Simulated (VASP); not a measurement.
# LaSeI in VASP: a series of runs, part 2 of 2

VASP 6.6.1. Earlier steps stand in the parts before.

**5. Single point, PBE+D3(BJ)**

This run uses another cell than the first one, of 191.20 Å³/atom, 1.019 times its volume.

INCAR reads:

```
SYSTEM = LaSeI
PREC     = Accurate       ! precision mode
ENCUT    = 520            ! plane-wave cutoff, eV
EDIFF    = 1E-6           ! SCF threshold, eV
ISMEAR   = 0              ! smearing method
SIGMA    = 0.1            ! smearing width, eV
LREAL    = .FALSE.        ! projectors in reciprocal space
LASPH    = .TRUE.         ! aspherical terms in the spheres
NELM     = 100            ! most SCF steps
ALGO     = Fast           ! electronic algorithm
ISIF     = 2              ! what is computed and relaxed
LWAVE    = .FALSE.        ! write WAVECAR
LCHARG   = .FALSE.        ! write CHGCAR
LDIPOL   = .TRUE.       
IDIPOL   = 3            
DIPOL    = 0.5 0.5 0.500
GGA      = PE             ! functional
IVDW     = 12             ! dispersion correction
NBANDS   = 19             ! bands
```

KPOINTS reads:

```
regular mesh
0
G
  6 6 1
  0 0 0
```

POSCAR reads:

```
LaSeI
1.0
    4.5495590400      0.0000000000      0.0000000000
   -2.2747795200      3.9400337047      0.0000000000
    0.0000000000      0.0000000000     32.0000000000
La Se I
1 1 1
Direct
    0.0000000000      0.0000000000      0.5000000000
    0.3333333333      0.6666666667      0.5578887054
    0.6666666667      0.3333333333      0.4421112946
```

Potentials or basis: VASP PAW PBE potentials, release 64 (La, Se, I).

Launch:

```sh
cat potpaw_PBE.64/La/POTCAR potpaw_PBE.64/Se/POTCAR potpaw_PBE.64/I/POTCAR > POTCAR
mpirun -np 1 vasp_std > vasp.out
```

OUTCAR:

```text
SYSTEM = LaSeI
   PREC = Accurate
   ENCUT = 520
   EDIFF = 1E-6
   ISMEAR = 0
   LREAL = .FALSE.
   LASPH = .TRUE.
   NELM = 100
   ISIF = 2
   GGA = PE
   IVDW = 12
 IVDW          = 12

 ion  position               nearest neighbor table
   1  0.000  0.000  0.500-   2 3.21   3 3.21   3 3.21   2 3.21   3 3.21   2 3.21
   2  0.333  0.667  0.558-   1 3.21   1 3.21   1 3.21
   3  0.667  0.333  0.442-   1 3.21   1 3.21   1 3.21

  LATTYP: Found a hexagonal cell.
 ALAT       =     4.5495590400
 C/A-ratio  =     7.0336486940

  Lattice vectors:

 A1 = (   4.5495590400,   0.0000000000,   0.0000000000)
 A2 = (  -2.2747795200,   3.9400337047,   0.0000000000)
 A3 = (   0.0000000000,   0.0000000000,  32.0000000000)

Analysis of symmetry for initial positions (statically):
=====================================================================
 Subroutine PRICEL returns:
 Original cell was already a primitive cell.

 Routine SETGRP: Setting up the symmetry group for a
 hexagonal supercell.

 Subroutine GETGRP returns: Found  6 space group operations
 (whereof  6 operations were pure point group operations)
 out of a pool of 24 trial point group operations.

The static configuration has the point symmetry C_3v.

[... 153 lines left out ...]
 fundamental gap:      1.4754455613
 Fermi energy:        -3.3034025712

 k-point     1 :       0.0000    0.0000    0.0000
  band No.  band energies     occupation
      1     -36.3778      2.00000
      2     -20.2278      2.00000
      3     -19.9560      2.00000
      4     -19.9560      2.00000
      5     -16.8620      2.00000
      6     -14.0707      2.00000
[... 131 lines left out ...]
      6     -13.9655      2.00000
[... 11 lines left out ...]
     18      -1.5332      0.00000
     19      -1.4978      0.00000

------------------------ aborting loop because EDIFF is reached ----------------------------------------

 vacuum level on the upper side and lower side of the slab       (xc-potential included)         1.184        -1.210

 Edisp (eV)   -0.60314

 E8    (eV) :    -0.3061

  FORCE on cell =-STRESS in cart. coord.  units (eV):
  Direction    XX          YY          ZZ          XY          YZ          ZX
  --------------------------------------------------------------------------------------
  -------------------------------------------------------------------------------------
  Total      -2.03871    -2.03871    -3.32939    -0.00000     0.00000     0.00000
  in kB      -5.69438    -5.69438    -9.29943    -0.00000     0.00000     0.00000
  external pressure =       -6.90 kB  Pullay stress =        0.00 kB

 VOLUME and BASIS-vectors are now :
 -----------------------------------------------------------------------------
  energy-cutoff  :      520.00
  volume of cell :      573.61
      direct lattice vectors                 reciprocal lattice vectors
     4.549559040  0.000000000  0.000000000     0.219801522  0.126902468  0.000000000
    -2.274779520  3.940033705  0.000000000     0.000000000  0.253804935  0.000000000
     0.000000000  0.000000000 32.000000000     0.000000000  0.000000000  0.031250000

 POSITION                                       TOTAL-FORCE (eV/Angst)
 -----------------------------------------------------------------------------------
      0.00000      0.00000     16.00000        -0.000000      0.000000      3.223219
     -0.00000      2.62669     17.85244        -0.000000      0.000000     -2.513520
      2.27478      1.31334     14.14756         0.000000     -0.000000     -0.709699
 -----------------------------------------------------------------------------------
    total drift:                               -0.000000     -0.000000      0.017914

  FREE ENERGIE OF THE ION-ELECTRON SYSTEM (eV)
  ---------------------------------------------------
  free  energy   TOTEN  =       -14.8938330526 eV

  energy  without entropy=      -14.8938330526  energy(sigma->0) =      -14.89383305

 vacuum level on the upper side and lower side of the slab         3.058         0.623
```

stdout:

```text
POSCAR found type information on POSCAR LaSeI
 POSCAR found :  3 types and       3 ions
 scaLAPACK will be used
 LDA part: xc-table for (Slater+PW92), standard interpolation
 POSCAR, INCAR and KPOINTS ok, starting setup
 FFT: planning ... GRIDC
 FFT: planning ... GRID_SOFT
 FFT: planning ... GRID
 WAVECAR not read
 entering main loop
WARNING in EDDRMM: call to ZHEGV failed, returncode =   8  4      6
```

It took 7.3 min on 1 thread of Intel Xeon Platinum 8488C (Sapphire Rapids), shared host; peak memory 0.73 GiB.

What came out:

```
Free energy                : -14.8938 eV
Largest force              : 3.223 eV/Å
Band gap on the k mesh     : 1.48 eV, indirect (least direct gap 1.59 eV)
Dispersion energy per atom : -0.201 eV
```

Forces on the atoms (eV/Å):
```
La   0.000  0.000  3.223
Se   0.000  0.000 -2.514
I    0.000  0.000 -0.710
```

Levels at points of the mesh, in eV from the valence-band top:
| k point | band 8 | band 9 | band 10 | band 11 | band 12 | band 13 | band 14 | band 15 | band 16 | band 17 |
| --- | --- | --- | --- | --- | --- | --- | --- | --- | --- | --- |
| (0.00, 0.00, 0.00) | -2.95 | -2.95 | -0.59 | 0.00 | 0.00 | 2.04 | 2.04 | 2.09 | 2.21 | 2.36 |
| (0.50, 0.00, 0.00) | -3.14 | -3.09 | -0.83 | -0.43 | -0.12 | 1.48 | 2.12 | 2.14 | 2.20 | 2.29 |

Caveat: spin-orbit coupling is left out, which moves the levels of the heavy elements. As with any semilocal functional, this PBE gap is likely too small.

**6. The runs side by side**

```tsv
task	cell	smearing	gap on the mesh (eV)	largest force (eV/Å)
single point	P3m1, 187.72 Å³/atom	gaussian 0.02 eV	3.11	0.01
single point	strain along x +0.020, atoms relaxed	gaussian 0.02 eV	3.09	0.01
relaxation of the atoms	atoms relaxed from: strain along x +0.020, atoms relaxed	gaussian 0.02 eV	3.09	0.01
single point	P3m1, 191.2 Å³/atom	gaussian 0.1 eV	1.48	3.22
```

Alike in all rows: level PBE+D3(BJ); potentials or basis VASP PAW PBE potentials, release 64 (La, Se, I); no spin polarisation; k mesh 6 × 6 × 1; cutoff (eV) 520.

Caveats: spin-orbit coupling is left out, which moves the levels of the heavy elements.

Absolute energies hang on the potentials; compare differences alone.
